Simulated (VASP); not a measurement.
# Lattice vibrations of KMgF3, part 4 of 5

Wanted: whether KMgF3 is dynamically stable, and its vibrational spectrum. The start is a cell from a database of measured crystal structures.

VASP 6.6.1; PBEsol; plane waves and PAW (K_pv, Mg, F).

So far. Step 2 (Relax the host): The run ended after 2 ionic steps, 0.001 eV below its first step, once forces and stress met EDIFFG = -0.02. Step 3 (Tight relaxation): The run ended after 3 ionic steps, 0.001 eV below its first step, once forces and stress met EDIFFG = -0.002.

## (5) Force constants in the supercell

System of this step: KMgF3. The structure is cubic, space group Pm-3m (No. 221). The conventional cell has a = 3.986 Å, b = 3.986 Å, c = 3.986 Å, α = 90.00°, β = 90.00°, γ = 90.00°. Nearest to K lie 12 F at 2.82 Å. Nearest to Mg lie 6 F at 1.99 Å. F has 2 Mg at 1.99 Å and 4 K at 2.82 Å nearest. Farther neighbours and most contacts between anions are not listed.

Each independent atom is moved by 0.015 Å both ways; the forces give the force constants out to half the supercell.

File INCAR:

```
SYSTEM = KMgF3
PREC = Accurate
ENCUT = 480
EDIFF = 1E-07
NELM = 120
ISMEAR = 0
SIGMA = 0.05
LREAL = Auto
ALGO = Fast
GGA = PS
LWAVE = .FALSE.
LCHARG = .FALSE.
KPAR = 4
IBRION = 6
NSW = 1
NFREE = 2
POTIM = 0.015
ISIF = 0
ADDGRID = .TRUE.
```

File POSCAR:

```
KMgF3
1.0
    7.9718359884      0.0000000000      0.0000000000
    0.0000000000      7.9718359884      0.0000000000
    0.0000000000      0.0000000000      7.9718359884
K Mg F
8 8 24
Direct
    0.2500000000      0.2500000000      0.2500000000
    0.2500000000      0.2500000000      0.7500000000
    0.2500000000      0.7500000000      0.2500000000
    0.2500000000      0.7500000000      0.7500000000
    0.7500000000      0.2500000000      0.2500000000
    0.7500000000      0.2500000000      0.7500000000
    0.7500000000      0.7500000000      0.2500000000
    0.7500000000      0.7500000000      0.7500000000
    0.0000000000      0.0000000000      0.0000000000
    0.0000000000      0.0000000000      0.5000000000
    0.0000000000      0.5000000000      0.0000000000
    0.0000000000      0.5000000000      0.5000000000
    0.5000000000      0.0000000000      0.0000000000
    0.5000000000      0.0000000000      0.5000000000
    0.5000000000      0.5000000000      0.0000000000
    0.5000000000      0.5000000000      0.5000000000
    0.0000000000      0.0000000000      0.2500000000
    0.0000000000      0.0000000000      0.7500000000
    0.0000000000      0.5000000000      0.2500000000
    0.0000000000      0.5000000000      0.7500000000
    0.5000000000      0.0000000000      0.2500000000
    0.5000000000      0.0000000000      0.7500000000
    0.5000000000      0.5000000000      0.2500000000
    0.5000000000      0.5000000000      0.7500000000
    0.0000000000      0.2500000000      0.0000000000
    0.0000000000      0.2500000000      0.5000000000
    0.0000000000      0.7500000000      0.0000000000
    0.0000000000      0.7500000000      0.5000000000
    0.5000000000      0.2500000000      0.0000000000
    0.5000000000      0.2500000000      0.5000000000
    0.5000000000      0.7500000000      0.0000000000
    0.5000000000      0.7500000000      0.5000000000
    0.2500000000      0.0000000000      0.0000000000
    0.2500000000      0.0000000000      0.5000000000
    0.2500000000      0.5000000000      0.0000000000
    0.2500000000      0.5000000000      0.5000000000
    0.7500000000      0.0000000000      0.0000000000
    0.7500000000      0.0000000000      0.5000000000
    0.7500000000      0.5000000000      0.0000000000
    0.7500000000      0.5000000000      0.5000000000
```

File KPOINTS:

```
Automatic mesh
0
Gamma
2 2 2
0 0 0
```

The projector-augmented-wave data sets are K_pv, Mg and F (PBE family, release 64).

Run with:

```
$ mpirun -np 4 vasp_std
```

Log:

```text
[banner, memory and clock lines left out]
running    4 mpi-ranks, on    1 nodes
 distrk:  each k-point on    1 cores,    4 groups
 distr:  one band on    1 cores,    1 groups

 POSCAR found type information on POSCAR K MgF
 POSCAR found :  3 types and      40 ions
 [... a notice as in an earlier step ...]

 LDA part: xc-table for (Slater+PW92), standard interpolation
 POSCAR, INCAR and KPOINTS ok, starting setup
 FFT: planning ... GRIDC
 FFT: planning ... GRID_SOFT
 FFT: planning ... GRID
 WAVECAR not read
 entering main loop
       N       E                     dE             d eps       ncg     rms          rms(c)
DAV:   1     0.236593421059E+04    0.23659E+04   -0.11367E+05  1152   0.153E+03
DAV:   2     0.447477044246E+02   -0.23212E+04   -0.22189E+04  1328   0.419E+02
DAV:   3    -0.211819603092E+03   -0.25657E+03   -0.25567E+03  1312   0.154E+02
DAV:   4    -0.216283838062E+03   -0.44642E+01   -0.44558E+01  1312   0.215E+01
DAV:   5    -0.216325018408E+03   -0.41180E-01   -0.41161E-01  1312   0.210E+00    0.228E+01
RMM:   6    -0.201487788030E+03    0.14837E+02   -0.64512E+01  1152   0.192E+01    0.916E+00
RMM:   7    -0.201504548293E+03   -0.16760E-01   -0.42567E+00  1152   0.417E+00    0.648E+00
RMM:   8    -0.201435048974E+03    0.69499E-01   -0.73190E-01  1152   0.326E+00    0.776E-01
RMM:   9    -0.201436153051E+03   -0.11041E-02   -0.11181E-01  1152   0.805E-01    0.353E-01
RMM:  10    -0.201441987012E+03   -0.58340E-02   -0.43919E-02  1152   0.585E-01    0.372E-01
RMM:  11    -0.201439493693E+03    0.24933E-02   -0.86758E-03  1152   0.265E-01    0.435E-02
RMM:  12    -0.201440035572E+03   -0.54188E-03   -0.48096E-03  1152   0.193E-01    0.141E-01
RMM:  13    -0.201439651624E+03    0.38395E-03   -0.12220E-03  1152   0.964E-02    0.340E-02
RMM:  14    -0.201439654945E+03   -0.33214E-05   -0.23548E-04  1223   0.398E-02    0.466E-03
RMM:  15    -0.201439658484E+03   -0.35389E-05   -0.33403E-05  1154   0.136E-02    0.450E-03
RMM:  16    -0.201439658236E+03    0.24837E-06   -0.34613E-06  1145   0.445E-03    0.292E-03
RMM:  17    -0.201439658164E+03    0.71705E-07   -0.87801E-07  1005   0.246E-03
   1 F= -.20143966E+03 E0= -.20143966E+03  d E =-.469201E-15
 Found     4 degrees of freedom:
 Finite differences POTIM= 0.01500 DOF=   4
 bond charge predicted
       N       E                     dE             d eps       ncg     rms          rms(c)
DAV:   1    -0.201438634004E+03    0.10242E-02   -0.30085E-01  1824   0.759E-01    0.273E-02
RMM:   2    -0.201439236727E+03   -0.60272E-03   -0.61684E-03  1727   0.118E-01    0.149E-02
RMM:   3    -0.201439307673E+03   -0.70946E-04   -0.51106E-04  1694   0.346E-02    0.156E-02
RMM:   4    -0.201439309003E+03   -0.13295E-05   -0.58241E-05  1564   0.125E-02    0.131E-02
RMM:   5    -0.201439311823E+03   -0.28199E-05   -0.96270E-05  1698   0.159E-02    0.117E-02
RMM:   6    -0.201439307208E+03    0.46150E-05   -0.71514E-06  1609   0.517E-03    0.779E-03
RMM:   7    -0.201439304695E+03    0.25126E-05   -0.15244E-05  1619   0.561E-03    0.152E-03
RMM:   8    -0.201439304680E+03    0.15287E-07   -0.67985E-07  1312   0.170E-03
   2 F= -.20143930E+03 E0= -.20143930E+03  d E =-.114196E-14
[...]
3 F= -.20143930E+03 E0= -.20143930E+03  d E =-.295636E-13
[...]
4 F= -.20143832E+03 E0= -.20143832E+03  d E =-.214970E-16
[...]
5 F= -.20143832E+03 E0= -.20143832E+03  d E =-.158366E-13
[...]
6 F= -.20143929E+03 E0= -.20143929E+03  d E =-.512583E-13
[...]
7 F= -.20143929E+03 E0= -.20143929E+03  d E =-.636539E-13
[...]
8 F= -.20143837E+03 E0= -.20143837E+03  d E =-.791101E-13
 Finite differences progress:
  Degree of freedom:   4/  4
  Displacement:        1/  2
  Total:               7/  8
 bond charge predicted
       N       E                     dE             d eps       ncg     rms          rms(c)
DAV:   1    -0.201431206877E+03    0.71585E-02   -0.55828E+00  1752   0.550E+00    0.204E-01
RMM:   2    -0.201439016280E+03   -0.78094E-02   -0.85237E-02  1728   0.515E-01    0.107E-01
RMM:   3    -0.201438654609E+03    0.36167E-03   -0.44641E-03  1722   0.141E-01    0.718E-02
RMM:   4    -0.201438368065E+03    0.28654E-03   -0.14279E-03  1730   0.775E-02    0.203E-02
RMM:   5    -0.201438369349E+03   -0.12848E-05   -0.99751E-05  1707   0.242E-02    0.147E-02
RMM:   6    -0.201438368980E+03    0.36943E-06   -0.77895E-05  1728   0.199E-02    0.129E-02
RMM:   7    -0.201438366804E+03    0.21762E-05   -0.61032E-06  1642   0.583E-03    0.921E-03
RMM:   8    -0.201438365897E+03    0.90710E-06   -0.22392E-05  1667   0.949E-03    0.505E-03
RMM:   9    -0.201438365378E+03    0.51901E-06   -0.22147E-06  1399   0.327E-03    0.131E-03
RMM:  10    -0.201438365422E+03   -0.44540E-07   -0.80374E-07  1312   0.205E-03
   9 F= -.20143837E+03 E0= -.20143837E+03  d E =-.830277E-13
 Finite differences progress:
  Degree of freedom:   4/  4
  Displacement:        2/  2
  Total:               8/  8
```

Elapsed: 38 min, on 4 MPI ranks of AMD EPYC 7R43, shared host; peak memory 4.8 GiB.

[end of part 4 of 5]

[Lines on the potential files, build, host, timing and source positions are cut from VASP's logs without a mark.]

[Logs are printed without paths, hosts, clocks, repeated set-up lines and the standing remarks that a program may print on its own settings, such as how far it seeks lower states.]

[Hosts, paths, dates, database ids (printed as entryN), source tags and the programs' standing remarks are cut or masked in the printed files.]

[Runs that stopped without an error message from VASP are left out.]
